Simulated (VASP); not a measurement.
Method: PBE GGA with D3 dispersion (Becke-Johnson damping), VASP's PBE PAW potentials (set 64) (plane waves; VASP 6.6.1).

VASP input:

**KPOINTS**
```
Automatic mesh
0
Gamma
 4 4 1
0 0 0
```

**POSCAR**
```
MoSe2 slab of MoSe2/Cu
1
    6.5800000000     0.0000000000     0.0000000000
   -3.2900000000     5.6984470000     0.0000000000
    0.0000000000     0.0000000000    18.3359400000
Mo Se
4 8
Direct
  0.3333330000   0.1666670000   0.5000000000
  0.3333330000   0.6666670000   0.5000000000
  0.8333330000   0.1666670000   0.5000000000
  0.8333330000   0.6666670000   0.5000000000
  0.1666670000   0.3333330000   0.5909670000
  0.1666670000   0.3333330000   0.4090330000
  0.1666670000   0.8333330000   0.5909670000
  0.1666670000   0.8333330000   0.4090330000
  0.6666670000   0.3333330000   0.5909670000
  0.6666670000   0.3333330000   0.4090330000
  0.6666670000   0.8333330000   0.5909670000
  0.6666670000   0.8333330000   0.4090330000
```

INCAR:
```
! general
SYSTEM =MoSe2 slab of MoSe2/Cu
PREC   =Normal
ENCUT  =350
LREAL  =Auto
LASPH  =.TRUE.
SYMPREC=1E-4

! electronic loop
EDIFF  =1E-6
NELM   =100
NELMIN =4
ALGO   =Normal
LMAXMIX=4

! smearing
ISMEAR =0
SIGMA  =0.05

! functional
GGA    =PE
IVDW   =12

! output
LWAVE  =.FALSE.
LCHARG =.FALSE.
LORBIT =11
LVHAR  =.TRUE.

! other
LDIPOL =.TRUE.
IDIPOL =3
DIPOL  =0.5 0.5 0.5
```

POTCAR, in this order: Mo Se (PBE.64 set). Program: vasp_std. Read from the step before: WAVECAR.

Output

OUTCAR:
```
 ion  position               nearest neighbor table
   1  0.333  0.167  0.500-   5 2.53   6 2.53   7 2.53   8 2.53   9 2.53  10 2.53   2 3.29   4 3.29
                             2 3.29   4 3.29   3 3.29   3 3.29
   2  0.333  0.667  0.500-   7 2.53   8 2.53   5 2.53   6 2.53  11 2.53  12 2.53   1 3.29   3 3.29
                             1 3.29   3 3.29   4 3.29   4 3.29
   3  0.833  0.167  0.500-   9 2.53  10 2.53  11 2.53  12 2.53   5 2.53   6 2.53   2 3.29   4 3.29
                             4 3.29   2 3.29   1 3.29   1 3.29
   4  0.833  0.667  0.500-  11 2.53  12 2.53   9 2.53  10 2.53   7 2.53   8 2.53   1 3.29   3 3.29
                             3 3.29   1 3.29   2 3.29   2 3.29
   5  0.167  0.333  0.591-   1 2.53   2 2.53   3 2.53
   6  0.167  0.333  0.409-   1 2.53   2 2.53   3 2.53
   7  0.167  0.833  0.591-   2 2.53   1 2.53   4 2.53
   8  0.167  0.833  0.409-   2 2.53   1 2.53   4 2.53
   9  0.667  0.333  0.591-   3 2.53   4 2.53   1 2.53
  10  0.667  0.333  0.409-   3 2.53   4 2.53   1 2.53
  11  0.667  0.833  0.591-   4 2.53   3 2.53   2 2.53
  12  0.667  0.833  0.409-   4 2.53   3 2.53   2 2.53
  LATTYP: Found a hexagonal cell.
 ALAT       =     6.5800000000
 C/A-ratio  =     2.7866170213
 Subroutine PRICEL returns following result:
  LATTYP: Found a hexagonal cell.
 ALAT       =     3.2900000000
 C/A-ratio  =     5.5732340426
 Subroutine GETGRP returns: Found 12 space group operations
...
```

### OSZICAR
```
       N       E                     dE             d eps       ncg     rms          rms(c)
DAV:   1    -0.798634429102E+02   -0.79863E+02   -0.26564E-07   312   0.696E-04    0.699E-05
DAV:   2    -0.798634429105E+02   -0.26967E-09   -0.22817E-08   224   0.310E-04    0.266E-05
DAV:   3    -0.798634429093E+02    0.11978E-08   -0.75225E-09   208   0.149E-04    0.257E-05
DAV:   4    -0.798634429085E+02    0.84947E-09   -0.28545E-09   208   0.994E-05
   1 F= -.84026399E+02 E0= -.84026399E+02  d E =-.229725E-12
```

File OUTCAR:
```
------------------------ aborting loop because EDIFF is reached ----------------------------------------
 Edisp (eV)   -4.16296
  FORCE on cell =-STRESS in cart. coord.  units (eV):
  Direction    XX          YY          ZZ          XY          YZ          ZX
  --------------------------------------------------------------------------------------
  Total      -1.04808    -1.04808     0.38120     0.00000     0.00000     0.00000
  in kB      -2.44241    -2.44241     0.88834     0.00000     0.00000     0.00000
  external pressure =       -1.33 kB  Pullay stress =        0.00 kB
  volume of cell :      687.52
      direct lattice vectors                 reciprocal lattice vectors
     6.580000000  0.000000000  0.000000000     0.151975684  0.087743204  0.000000000
    -3.290000000  5.698447000  0.000000000     0.000000000  0.175486409  0.000000000
     0.000000000  0.000000000 18.335940000     0.000000000  0.000000000  0.054537700
 POSITION                                       TOTAL-FORCE (eV/Angst)
 -----------------------------------------------------------------------------------
      1.64500      0.94974      9.16797         0.000000     -0.000000      0.000000
     -0.00000      3.79897      9.16797        -0.000000     -0.000000      0.000000
      4.93500      0.94974      9.16797        -0.000000     -0.000000     -0.000000
      3.29000      3.79897      9.16797        -0.000000     -0.000000      0.000000
      0.00000      1.89948     10.83594         0.000000     -0.000000      0.004887
      0.00000      1.89948      7.50000         0.000000      0.000000     -0.004887
     -1.64500      4.74870     10.83594         0.000000      0.000000      0.004887
     -1.64500      4.74870      7.50000        -0.000000      0.000000     -0.004887
      3.29000      1.89948     10.83594        -0.000000     -0.000000      0.004887
      3.29000      1.89948      7.50000        -0.000000      0.000000     -0.004887
      1.64500      4.74870     10.83594         0.000000      0.000000      0.004887
      1.64500      4.74870      7.50000         0.000000      0.000000     -0.004887
 -----------------------------------------------------------------------------------
    total drift:                               -0.009228      0.005328      0.000000
  FREE ENERGIE OF THE ION-ELECTRON SYSTEM (eV)
  ---------------------------------------------------
  free  energy   TOTEN  =       -84.0263990767 eV

  energy  without entropy=      -84.0263990767  energy(sigma->0) =      -84.02639908

 total charge

# of ion       s       p       d       tot
------------------------------------------
    1        0.391   0.529   4.385   5.305
    2        0.391   0.529   4.385   5.305
    3        0.391   0.529   4.385   5.305
    4        0.391   0.529   4.385   5.305
    5        1.478   2.326   0.062   3.866
    6        1.478   2.326   0.062   3.866
    7        1.478   2.326   0.062   3.866
    8        1.478   2.326   0.062   3.866
    9        1.478   2.326   0.062   3.866
   10        1.478   2.326   0.062   3.866
   11        1.478   2.326   0.062   3.866
   12        1.478   2.326   0.062   3.866
--------------------------------------------------
tot         13.391  20.727  18.033  52.150
```
(Selected blocks of OUTCAR.)

The cell is a thin slab with vacuum, built from MoSe2 (2H layered).
